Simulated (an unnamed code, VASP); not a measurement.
# PtS2: VASP beside the unnamed code, part 3 of 3

Aim: how closely do two programs agree when they are given the same cell, functional and k mesh? The cell is taken from a series of runs on this material, whose earlier steps may have relaxed, scaled, displaced or heated it; both programs get it as it stands.

VASP 6.6.1 and the unnamed code.

So far: VASP: zone-centre phonons, PBEsol, pair 1; the unnamed code: zone-centre phonons, PBEsol, pair 1; Comparison; the unnamed code: zone-centre phonons, PBEsol, pair 2; VASP: zone-centre phonons, PBEsol, pair 2; Side by side.

### Step 8. The unnamed code: zone-centre phonons, PBEsol, pair 3

Level of this step: the unnamed code beside VASP: Kohn-Sham DFT, plane waves, PBEsol (unnamed code).

Second derivatives magnify differences that forces hide, and they need a tight electronic threshold.

The cell is taken from a series of runs on this material, whose earlier steps may have relaxed, scaled, displaced or heated it; both programs get it as it stands.

File input.yaml:

```yaml
crystal:
  lattice:
    - [3.5358486852, 0.0, 0.0]
    - [-1.7679243426, 3.123377481, 0.0]
    - [0.0, 0.0, 29.504]
  atoms:
    - { symbol: Pt, position: [0.0, 0.0, 0.3389370933] }
    - { symbol: S, position: [0.3313525224, 0.6627050449, 0.3794888086] }
    - { symbol: S, position: [0.6686474776, 0.3372949551, 0.298385378] }
  periodic: [true, true, false]
kpoints:
  mp_grid: { grid: [9, 9, 1] }
hamiltonian:
  xc: pbesol
  pseudopotentials: { kind: paw, paw: { folder: soft_1 }, xc_functional: pbe }
scf:
  occupations: { method: fixed }
output:
  eigenvalues: true
phonons:
  method: dfpt
```

On the command line:

```console
$ dft run input.yaml --threads 4 --pin off --max-ram 16384MiB --backend cpu --events-out ev --progress --plain --runs-dir out
```

Numbers of over 12 decimals in the logs are rounded to 6 here.

Output:

```text
[...]
Crystal: 3 atoms, lattice volume = 325.836 Å³
Basis set: ecut = 420 eV, 6277 PW (Γ), exchange–correlation on 48×48×400 points (8 copies of the dense FFT grid, shifted against one another)
Bands: 19, of which v1, the nominal top of the filled ones, is band 15 counted from 1 (14 counted from 0)
Symmetry: 4 space group operations
[...]
k-point 2: bands = [... 11 lower, -8.3975, -6.7005, -6.5823, -6.5219, -4.6320, -3.5221, -0.0559, 0.2572]
  k-point 24: bands = [... 11 lower, -8.4572, -7.9696, -7.5265, -6.4561, -4.4507, -3.7803, 0.3120, 1.0433]
[...]
ASR residual: 1.251e-4 → 0.000e0 eV/Å²; symmetrization residual: 6.371e-6 eV/Å²
[...]
ASR residual per site (eV/Å²): 6.44e-5 1.25e-4 1.23e-4
  Γ frequencies (cm⁻¹): 0.00 0.00 0.00 295.42 300.09 308.83 315.96 325.25 330.57
[...]
[key lines of the parts left out:]
SCF converged after 11 iterations
Free energy (F): -14156.369821 eV
Fermi energy:    -6.382569 eV
```

The job ended after 45 s (4 threads of Arm Neoverse V2, shared host; peak memory 0.96 GiB).

### Step 9. VASP: zone-centre phonons, PBEsol, pair 3

The same cell, functional and mesh now go to VASP, with its own data sets.

File INCAR:

```
SYSTEM = PtS2
PREC = Accurate
ENCUT = 500
EDIFF = 1E-08
NELM = 120
ISMEAR = 0
SIGMA = 0.01
LREAL = .FALSE.
ALGO = Normal
GGA = PS
NBANDS = 17
LASPH = .TRUE.
LORBIT = 11
LWAVE = .FALSE.
LCHARG = .FALSE.
ISIF = 2
IBRION = 8
GGA_COMPAT = .FALSE.
EFERMI = MIDGAP
NELMDL = -8
KPAR = 2
```

File POSCAR:

```
PtS2
1.0
    3.5358486852      0.0000000000      0.0000000000
   -1.7679243426      3.1233774810      0.0000000000
    0.0000000000      0.0000000000     29.5040000000
Pt S
1 2
Direct
    0.0000000000      0.0000000000      0.3389370933
    0.3313525224      0.6627050449      0.3794888086
    0.6686474776      0.3372949551      0.2983853780
```

File KPOINTS:

```
Automatic mesh
0
Gamma
9 9 1
0 0 0
```

PAW data sets: Pt and S (PBE family, release 64).

On the command line:

```console
$ mpirun -np 2 vasp_std
```

Output:

```text
[... set-up lines as in an earlier step ...]
 entering main loop
       N       E                     dE             d eps       ncg     rms          rms(c)
DAV:   1     0.177974381205E+03    0.17797E+03   -0.68863E+03   850   0.885E+02
DAV:   2     0.222204678924E+01   -0.17575E+03   -0.16567E+03  1437   0.166E+02
DAV:   3    -0.179547263691E+02   -0.20177E+02   -0.20063E+02  1110   0.724E+01
DAV:   4    -0.183089113367E+02   -0.35418E+00   -0.35367E+00  1182   0.116E+01
[...]
DAV:  35    -0.169258478819E+02   -0.18448E-07   -0.73968E-10   876   0.128E-04    0.293E-04
DAV:  36    -0.169258478935E+02   -0.11643E-07   -0.67353E-10   931   0.144E-04    0.113E-04
DAV:  37    -0.169258478988E+02   -0.52762E-08    0.11581E-10   927   0.532E-05
   1 F= -.16925848E+02 E0= -.16925848E+02  d E =0.000000E+00
 Linear response reoptimize wavefunctions to high precision
DAV:   1    -0.169258479024E+02   -0.36180E-08    0.10738E-10   849   0.337E-05
DAV:   2    -0.169258479024E+02    0.10004E-10    0.21331E-10   930   0.999E-06
 Linear response DOF=           6
 Linear response progress:
[...]
RMM:  17    -0.976337365894E-01    0.14976E-08   -0.51114E-07  1513   0.137E-04    0.338E-07
RMM:  18    -0.976337362660E-01    0.32339E-09   -0.52266E-07  1449   0.137E-04    0.185E-07
RMM:  19    -0.976337363097E-01   -0.43727E-10   -0.52319E-07  1437   0.137E-04    0.901E-08
 first order change of Fermi-energy  -0.30923E+00
 force on displaced ion       2 direction 2 :  -0.000  -9.361   0.065
 Linear response progress:
  Degree of freedom:   6/  6
       N       E                     dE             d eps       ncg     rms          rms(c)
RMM:   1    -0.144410281948E+00   -0.14441E+00   -0.28586E-03  2016   0.198E+00
RMM:   2    -0.141185188498E+00    0.32251E-02   -0.26235E-03  1415   0.333E-01    0.246E-01
RMM:   3    -0.140967954053E+00    0.21723E-03   -0.30419E-04  1485   0.883E-02    0.149E-01
RMM:   4    -0.140894831198E+00    0.73123E-04   -0.11556E-04  1519   0.649E-02    0.300E-02
[...]
RMM:  22    -0.140959082008E+00   -0.22949E-09    0.66281E-07  1493   0.131E-04    0.207E-07
RMM:  23    -0.140959081293E+00    0.71543E-09    0.66162E-07  1505   0.131E-04    0.137E-07
RMM:  24    -0.140959081879E+00   -0.58631E-09    0.66637E-07  1469   0.131E-04    0.828E-08
 first order change of Fermi-energy  -0.60203E+00
 force on displaced ion       2 direction 3 :   0.000   0.066 -11.143
 Linear response finished
```

OUTCAR, selected parts (step 9):

```text
  Total       -0.4518781     -1.3456134     -0.0789339      0.0000000      0.0030146      0.0000000
  in kB       -2.2219426     -6.6165535     -0.3881279      0.0000000      0.0148233      0.0000000
  external PRESSURE =      -3.0755414 kB  Pullay stress =       0.0000000 kB

 POSITION                                       TOTAL-FORCE (eV/Angst)
 -----------------------------------------------------------------------------------
      0.00000      0.00000     10.00000         0.000000      0.000000      0.000000
     -0.00000      2.06988     11.19644         0.000000      0.001299     -0.020813
      1.76792      1.05350      8.80356         0.000000     -0.001299      0.020813
 -----------------------------------------------------------------------------------
    total drift:                                0.000000     -0.000000     -0.000004

[... 1 part as in an earlier step ...]

[... 1 further part left out ...]
```

### Step 10. Comparison

What differs besides the data sets and the points named for the pairs above, as far as they apply: the data sets hold 30 valence electrons in the unnamed code (on its PAW soft_1 files) and 22 in VASP. Total energies have different zeros and are not compared.

Compared:

| quantity | unnamed code | VASP | difference |
| --- | --- | --- | --- |
| optical mode 1 (cm⁻¹) | 295.4 | 294.7 | +0.24 % |
| optical mode 2 (cm⁻¹) | 300.1 | 299.3 | +0.25 % |
| optical mode 3 (cm⁻¹) | 308.8 | 309.0 | -0.05 % |
| optical mode 4 (cm⁻¹) | 316.0 | 316.1 | -0.04 % |
| optical mode 5 (cm⁻¹) | 325.2 | 325.9 | -0.19 % |
| optical mode 6 (cm⁻¹) | 330.6 | 330.4 | +0.05 % |

Modes are paired by rising frequency, not by their patterns, so a pair may set unlike modes beside each other; they are those without the splitting of longitudinal modes. Where the cell holds vacuum, a pressure given here is an average over it and none of the material.

### Step 11. What came out

| Property | Result |
| --- | --- |
| r.m.s. difference of the optical zone-centre modes, each program's sorted by frequency (zone-centre phonons, PBEsol, pair 1) | 0.53 cm⁻¹ |
| r.m.s. difference of the optical zone-centre modes, each program's sorted by frequency (zone-centre phonons, PBEsol, pair 2) | 0.53 cm⁻¹ |
| r.m.s. difference of the optical zone-centre modes, each program's sorted by frequency (zone-centre phonons, PBEsol, pair 3) | 0.50 cm⁻¹ |

**Reading.** The r.m.s. difference of the optical zone-centre modes, each program's sorted by frequency is 0.53 cm⁻¹ (zone-centre phonons, PBEsol, pair 1). The data sets hold unlike numbers of valence electrons (30 in the unnamed code and 22 in VASP), so part of the differences may come from the potentials. 1 further pair of this series is not shown here. Such differences can come from data sets, numerical settings and the points named under the comparisons, not from the functional's error against experiment.

[Lines on the potential files, build, host, timing and source positions are cut from VASP's logs without a mark.]

[Logs are printed without paths, hosts, clocks, repeated set-up lines and the standing remarks that a program may print on its own settings, such as how far it seeks lower states.]

[Hosts, paths, dates, database ids (printed as entryN), source tags and the programs' standing remarks are cut or masked in the printed files.]

[VASP runs that did not converge can be left out without a line of their own.]
